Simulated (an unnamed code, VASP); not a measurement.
## Hf4Pt7O8 (o-HfO2(111) on Pt(111), periodic, layer 8.1 A thick) in two plane-wave programs

Aim: how closely do two programs agree when they are given the same cell, functional and k mesh? Of the first pair: The structure shown is the start of the unnamed-code relaxation below; VASP solves that cell, so the two are compared at the walk's first step.

Program: the unnamed code. Level of theory: plane waves, with VASP 6.6.1 beside it; PBE. Results are calculated unless marked as measured.

### 1. The structure

The cell holds 57 atoms: 21 Pt, 24 O and 12 Hf. Its edges and angles: a = 7.427 Å, b = 7.427 Å, c = 16.236 Å, α = 90.0°, β = 90.0°, γ = 60.0°. It derives from HfO2. As first built, before any earlier steps moved the atoms or strained the cell (in the runner's words): o-HfO2(111) slab, 3 repeats (8.1 A between outer planes), strained in the plane by up to 3.7 % to a cell of 48 A^2 of Pt(111) (3 repeats); periodic, two interfaces; starting gap 1.9 A. Of 4 lateral registries the lowest after a short relaxation was kept. Relaxed with the MACE-MP-0b2 potential, the cell's length along the normal too. Lattice constants are starting values near those of PBE. The structure's axis is c.

### 2. The unnamed code: relaxation, PBE

The unnamed code runs on its default PAW (the set named soft_2) files.

The two programs are compared at the cell with which this relaxation starts, whose forces are those of its first step.

The input, input.yaml:

```yaml
crystal:
  lattice:
    - [7.42719, 0.0, 0.0]
    - [3.71359, 6.43214, 0.0]
    - [0.0, 0.0, 16.23609]
  atoms:
    - { symbol: Pt, position: [0.67659, 0.476, 0.00011] }
    - { symbol: Pt, position: [0.88535, 0.4727, 0.13842] }
    - { symbol: Pt, position: [0.68464, 0.70673, 0.28172] }
    - { symbol: Pt, position: [0.39049, 0.32846, 0.0008] }
    - { symbol: Pt, position: [0.58943, 0.32069, 0.14129] }
    - { symbol: Pt, position: [0.39543, 0.57164, 0.28531] }
    - { symbol: Pt, position: [0.10274, 0.17972, 0.99103] }
    - { symbol: Pt, position: [0.30468, 0.18152, 0.13875] }
    - { symbol: Pt, position: [0.10852, 0.43175, 0.28929] }
    - { symbol: Pt, position: [0.81878, 0.04821, 0.99447] }
    - { symbol: Pt, position: [0.01848, 0.04202, 0.14485] }
    - { symbol: Pt, position: [0.82299, 0.28753, 0.28329] }
    - { symbol: Pt, position: [0.52593, 0.90307, 0.99433] }
    - { symbol: Pt, position: [0.7341, 0.89664, 0.13809] }
    - { symbol: Pt, position: [0.5248, 0.15721, 0.29142] }
    - { symbol: Pt, position: [0.24618, 0.76159, 0.99346] }
    - { symbol: Pt, position: [0.44768, 0.75356, 0.13953] }
    - { symbol: Pt, position: [0.25935, 7.0e-05, 0.27867] }
    - { symbol: Pt, position: [0.95604, 0.62083, 0.99366] }
    - { symbol: Pt, position: [0.16116, 0.61567, 0.13818] }
    - { symbol: Pt, position: [0.9519, 0.86003, 0.28201] }
    - { symbol: O, position: [0.91449, 0.88601, 0.40946] }
    - { symbol: O, position: [0.23864, 0.00118, 0.40609] }
    - { symbol: O, position: [0.70452, 0.49734, 0.44121] }
    - { symbol: Hf, position: [0.91212, 0.1567, 0.45138] }
    - { symbol: Hf, position: [0.89249, 0.63473, 0.45052] }
    - { symbol: Hf, position: [0.38714, 0.70432, 0.4604] }
    - { symbol: O, position: [0.24711, 0.52255, 0.46424] }
    - { symbol: Hf, position: [0.37219, 0.19558, 0.4549] }
    - { symbol: O, position: [0.5571, 0.87954, 0.49344] }
    - { symbol: O, position: [0.06484, 0.32042, 0.49372] }
    - { symbol: O, position: [0.6381, 0.20303, 0.50072] }
    - { symbol: O, position: [0.11467, 0.91774, 0.53089] }
    - { symbol: O, position: [0.48896, 0.62571, 0.58088] }
    - { symbol: O, position: [0.8814, 0.67261, 0.57367] }
    - { symbol: O, position: [0.36116, 0.20457, 0.59445] }
    - { symbol: Hf, position: [0.56808, 0.85418, 0.62681] }
    - { symbol: Hf, position: [0.55249, 0.33933, 0.62073] }
    - { symbol: Hf, position: [0.04585, 0.39236, 0.63968] }
    - { symbol: O, position: [0.87263, 0.24421, 0.62292] }
    - { symbol: Hf, position: [0.03964, 0.90367, 0.64843] }
    - { symbol: O, position: [0.18492, 0.5904, 0.67303] }
    - { symbol: O, position: [0.72151, 0.01015, 0.67812] }
    - { symbol: O, position: [0.27633, 0.94915, 0.6916] }
    - { symbol: O, position: [0.75408, 0.61449, 0.71123] }
    - { symbol: O, position: [0.17186, 0.30749, 0.75791] }
    - { symbol: O, position: [0.5359, 0.37139, 0.74385] }
    - { symbol: O, position: [0.02142, 0.90253, 0.78531] }
    - { symbol: Hf, position: [0.22768, 0.55383, 0.80048] }
    - { symbol: Hf, position: [0.20985, 0.04023, 0.81782] }
    - { symbol: Hf, position: [0.69666, 0.11209, 0.81116] }
    - { symbol: O, position: [0.54374, 0.94055, 0.81971] }
    - { symbol: Hf, position: [0.70493, 0.59921, 0.83171] }
    - { symbol: O, position: [0.87045, 0.27276, 0.83248] }
    - { symbol: O, position: [0.38797, 0.70802, 0.83653] }
    - { symbol: O, position: [0.95697, 0.62314, 0.86418] }
    - { symbol: O, position: [0.42986, 0.32277, 0.87747] }
kpoints:
  mp_grid: { grid: [3, 3, 1] }
hamiltonian:
  xc: pbe
scf:
  occupations: { method: fermi_dirac, width: 0.1 }
output:
  forces: true
relax:
  f_tol: 0.04
  max_steps: 150
  cell: { fix: [a, b, alpha, beta, gamma] }
```

Command:

```sh
dft run input.yaml --threads 6 --pin off --max-ram 76800MiB --backend cuda --events-out ev --progress --plain --runs-dir out
```

Numbers of over 12 decimals in the logs are rounded to 6 here.

The log of the run:

```text
Engine: dft, x86_64-unknown-linux-gnu
Pseudopotentials: kind: paw
Pseudopotential: Pt, paw, valence charge 18, recommended cutoff 420 eV (normal), Pt.paw
Pseudopotential: O, paw, valence charge 6, recommended cutoff 420 eV (normal), O.paw
Pseudopotential: Hf, paw, valence charge 26, recommended cutoff 420 eV (normal), Hf.paw
Functional definition: PBE
  parameter kappa = 0.804
  parameter beta = 0.066725
  exchange = pbe_x(kappa = kappa, mu = beta*pi^2/3)
  correlation = pbe_c(beta = beta)
device memory: the entry about to start is reckoned to put 17.1 GiB on a device that reports 73.6 GiB free
GPU FFT provider: cuFFT
GPU libraries: cuBLAS 13.8.2, cuFFT 12.4.0, cuSOLVER 12.3.4
Crystal: 57 atoms, lattice volume = 775.642 Å³
Basis set: ecut = 420 eV, 15199 PW (Γ), exchange–correlation on 100×100×240 points (8 copies of the dense FFT grid, shifted against one another)
Bands: 501, of which v1, the nominal top of the filled ones, is band 417 counted from 1 (416 counted from 0)
Symmetry: 1 space group operations
Space group: P1 (ITA 1), of the structure as read, at distance tolerance 9.2e-5 Å
k-points: 5 of 9 (time reversal used)
Non-local potential: Pt, projectors of the file, l = 0: 3, l = 1: 2, l = 2: 2, l = 3: 1
Non-local potential: O, projectors of the file, l = 0: 2, l = 1: 2, l = 2: 1
Non-local potential: Hf, projectors of the file, l = 0: 3, l = 1: 2, l = 2: 2, l = 3: 3
PAW form: soft (Blöchl's): semilocal exchange-correlation on the pseudo side does not see the compensation charge
PAW one-centre angular grid: Pt, 590 points (default); XC on 64 Gauss nodes
PAW one-centre angular grid: O, 110 points (default); XC on 64 Gauss nodes
PAW one-centre angular grid: Hf, 590 points (default); XC on 64 Gauss nodes
Initial density: superposition of atomic densities (neutral atoms: chi_scale 0, normalization atom), corrected by the library's trained network
Initial wavefunctions: pseudopotential atomic-orbital guess
GPU buffer pool allocated for 300000 grid points (all kernels)
GPU transforms: local potential and band sums: pruned to the plane-wave sphere, on 50×50×120
Functional: x = pbe(κ = 0.804, μ = 0.219515), c = pbe(β = 0.066725)
SCF iter   1: F=—  HF=-465310.453535 eV  |F-HF|=—  |Δ(HF+E_count)|=         —  Δρ=9.96e-3  dr2=7.47e0  ethr=1.77e-3  ⟨swp⟩=5.0  Hψ=7677  notcnv=0  defer=235
preconditioner: auto → LDOS  [metal: Δε(μ)=0.025 eV  Ē_g=14.304 eV  σ=0.100 eV  W_gap=0.06  n_scr=284 (ndim 8)  ℏωp=33.8 eV  f_vac=0.021  D(μ)=32.88/eV (n_scr^D=284)  β→1.0]
SCF iter   2: F=—  HF=-465310.225824 eV  |F-HF|=—  |Δ(HF+E_count)|=   2.28e-1  Δρ=1.16e-2  dr2=2.81e0  ethr=8.96e-4  ⟨swp⟩=2.0  Hψ=3053  notcnv=0  defer=273
SCF iter   3: F=—  HF=-465309.774652 eV  |F-HF|=—  |Δ(HF+E_count)|=   4.51e-1  Δρ=3.46e-3  dr2=1.35e-1  ethr=3.37e-4  ⟨swp⟩=2.2  Hψ=3838  notcnv=0  defer=312
SCF iter   4: F=—  HF=-465309.773305 eV  |F-HF|=—  |Δ(HF+E_count)|=   1.35e-3  Δρ=2.59e-3  dr2=8.71e-2  ethr=1.62e-5  ⟨swp⟩=2.0  Hψ=3622  notcnv=0  defer=312
SCF iter   5: F=—  HF=-465309.765507 eV  |F-HF|=—  |Δ(HF+E_count)|=   7.80e-3  Δρ=8.44e-4  dr2=1.02e-2  ethr=1.04e-5  ⟨swp⟩=2.0  Hψ=3608  notcnv=0  defer=312
SCF iter   6: F=—  HF=-465309.754371 eV  |F-HF|=—  |Δ(HF+E_count)|=   1.11e-2  Δρ=4.55e-4  dr2=3.02e-3  ethr=1.22e-6  ⟨swp⟩=2.0  Hψ=3471  notcnv=0  defer=312
SCF iter   7: F=—  HF=-465309.759189 eV  |F-HF|=—  |Δ(HF+E_count)|=   4.82e-3  Δρ=1.99e-4  dr2=7.98e-4  ethr=3.62e-7  ⟨swp⟩=2.0  Hψ=3451  notcnv=0  defer=312
SCF iter   8: F=—  HF=-465309.754206 eV  |F-HF|=—  |Δ(HF+E_count)|=   4.98e-3  Δρ=1.11e-4  dr2=1.76e-4  ethr=9.56e-8  ⟨swp⟩=2.0  Hψ=3375  notcnv=0  defer=312
SCF iter   9: F=—  HF=-465309.754131 eV  |F-HF|=—  |Δ(HF+E_count)|=   7.53e-5  Δρ=5.81e-5  dr2=4.42e-5  ethr=2.11e-8  ⟨swp⟩=2.0  Hψ=3438  notcnv=0  defer=312
SCF iter  10: F=—  HF=-465309.759545 eV  |F-HF|=—  |Δ(HF+E_count)|=   5.41e-3  Δρ=2.78e-5  dr2=9.21e-6  ethr=5.30e-9  ⟨swp⟩=2.0  Hψ=3592  notcnv=0  defer=312
SCF iter  11: F=—  HF=-465309.759545 eV  |F-HF|=—  |Δ(HF+E_count)|=   8.22e-8  Δρ=1.49e-5  dr2=3.04e-6  ethr=1.10e-9  ⟨swp⟩=2.0  Hψ=3432  notcnv=0  defer=312
SCF iter  12: F=—  HF=-465309.759545 eV  |F-HF|=—  |Δ(HF+E_count)|=   1.62e-7  Δρ=7.48e-6  dr2=9.88e-7  ethr=3.64e-10  ⟨swp⟩=2.0  Hψ=3438  notcnv=0  defer=312
SCF iter  13: F=—  HF=-465309.759544 eV  |F-HF|=—  |Δ(HF+E_count)|=   5.54e-8  Δρ=3.28e-6  dr2=2.07e-7  ethr=1.19e-10  ⟨swp⟩=2.0  Hψ=2278  notcnv=0  defer=312
SCF iter  14: F=-465309.759544 eV  HF=-465309.759544 eV  |F-HF|=3.18e-8  |Δ(HF+E_count)|=   1.07e-8  Δρ=1.46e-6  dr2=3.52e-8  ethr=1.20e-11  ⟨swp⟩=3.2  Hψ=6563  notcnv=0
SCF 1 converged in 14 iterations: F = -465309.759544 eV  dr2 = 3.52e-8
  greatest PAW one-centre occupation: 1.000 electrons in one spin orbital (limit 2), on the Pt atom at site 3 (counted from 0), in its partial waves of l = 0
[...]
--- Relaxed structure (25 steps of the walk, 20 accepted, 2 SCFs on fresh bases) ---
  F+E_penalty+E_count = -465310.69430151 eV   max|allowed force component| = 1.889e-2 eV/Å   (the final SCF, on the basis selected at the relaxed cell)
  cell:  # Å, volume = 778.9809 Å³
    - [7.42719, 0, 0]
    - [3.71359, 6.43214, 0]
    - [0, 0, 16.305976]
  atoms:
    - { symbol: Pt, position: [0.709799, 0.449205, 0.00137734] }
    - { symbol: Pt, position: [0.880836, 0.478742, 0.143597] }
    - { symbol: Pt, position: [0.633951, 0.785309, 0.281880] }
    - { symbol: Pt, position: [0.421657, 0.303672, 0.000784121] }
    - { symbol: Pt, position: [0.598267, 0.333495, 0.146174] }
    - { symbol: Pt, position: [0.345837, 0.638512, 0.280910] }
    - { symbol: Pt, position: [0.130628, 0.161352, 0.997822] }
    - { symbol: Pt, position: [0.310473, 0.193458, 0.142111] }
    - { symbol: Pt, position: [0.065606, 0.494636, 0.286427] }
    - { symbol: Pt, position: [0.848517, 0.022426, 0.992763] }
    - { symbol: Pt, position: [0.021234, 0.048651, 0.144270] }
    - { symbol: Pt, position: [0.758007, 0.368830, 0.294427] }
    - { symbol: Pt, position: [0.564235, 0.880447, 0.992461] }
    - { symbol: Pt, position: [0.736423, 0.908094, 0.138188] }
    - { symbol: Pt, position: [0.483159, 0.212817, 0.294202] }
    - { symbol: Pt, position: [0.282889, 0.732050, 0.986260] }
    - { symbol: Pt, position: [0.450444, 0.763032, 0.135150] }
    - { symbol: Pt, position: [0.203176, 0.067054, 0.283319] }
    - { symbol: Pt, position: [0.990253, 0.592543, 0.989093] }
    - { symbol: Pt, position: [0.163438, 0.622685, 0.128845] }
    - { symbol: Pt, position: [0.913163, 0.927181, 0.283438] }
    - { symbol: O, position: [0.923506, 0.896737, 0.410193] }
    - { symbol: O, position: [0.226680, 0.025477, 0.408594] }
    - { symbol: O, position: [0.710812, 0.486267, 0.424820] }
    - { symbol: Hf, position: [0.908128, 0.162858, 0.462864] }
    - { symbol: Hf, position: [0.888023, 0.651674, 0.448509] }
    - { symbol: Hf, position: [0.381440, 0.708426, 0.454514] }
    - { symbol: O, position: [0.250326, 0.521266, 0.463720] }
    - { symbol: Hf, position: [0.367310, 0.201129, 0.459750] }
    - { symbol: O, position: [0.565010, 0.869013, 0.490442] }
    - { symbol: O, position: [0.048656, 0.341651, 0.501979] }
    - { symbol: O, position: [0.636587, 0.199904, 0.507708] }
    - { symbol: O, position: [0.135062, 0.908601, 0.534761] }
    - { symbol: O, position: [0.521419, 0.600958, 0.574283] }
    - { symbol: O, position: [0.895067, 0.700078, 0.576799] }
    - { symbol: O, position: [0.360688, 0.187156, 0.595638] }
    - { symbol: Hf, position: [0.559744, 0.847348, 0.622791] }
    - { symbol: Hf, position: [0.542164, 0.338766, 0.625891] }
    - { symbol: Hf, position: [0.038305, 0.393410, 0.635849] }
    - { symbol: O, position: [0.882222, 0.222873, 0.625874] }
    - { symbol: Hf, position: [0.025261, 0.880921, 0.644616] }
    - { symbol: O, position: [0.214671, 0.561351, 0.669664] }
    - { symbol: O, position: [0.702716, 0.015427, 0.680919] }
    - { symbol: O, position: [0.293701, 0.904867, 0.690416] }
    - { symbol: O, position: [0.765463, 0.603272, 0.705646] }
    - { symbol: O, position: [0.183532, 0.284925, 0.750454] }
    - { symbol: O, position: [0.557032, 0.380927, 0.750872] }
    - { symbol: O, position: [0.022522, 0.872393, 0.778363] }
    - { symbol: Hf, position: [0.223015, 0.532850, 0.802224] }
    - { symbol: Hf, position: [0.212696, 0.019470, 0.808987] }
    - { symbol: Hf, position: [0.700995, 0.091163, 0.811536] }
    - { symbol: O, position: [0.547915, 0.911757, 0.824305] }
    - { symbol: Hf, position: [0.697384, 0.566115, 0.823858] }
    - { symbol: O, position: [0.892412, 0.236574, 0.833542] }
    - { symbol: O, position: [0.370962, 0.696965, 0.853609] }
    - { symbol: O, position: [0.955322, 0.585065, 0.861892] }
    - { symbol: O, position: [0.434271, 0.297794, 0.876427] }
```

Run time: 56 s. Hardware: 1 × NVIDIA H100 80GB HBM3 with 6 threads of AMD EPYC 7R13 (Zen 3), shared host; peak memory 1.3 GiB.

[end of part 1 of 2]

[Lines on the potential files, build, host, timing and source positions are cut from VASP's logs without a mark.]

[Logs are printed without paths, hosts, clocks, repeated set-up lines and the standing remarks that a program may print on its own settings, such as how far it seeks lower states.]

[Hosts, paths, dates, database ids (printed as entryN), source tags and the programs' standing remarks are cut or masked in the printed files.]

[VASP runs that did not converge can be left out without a line of their own.]
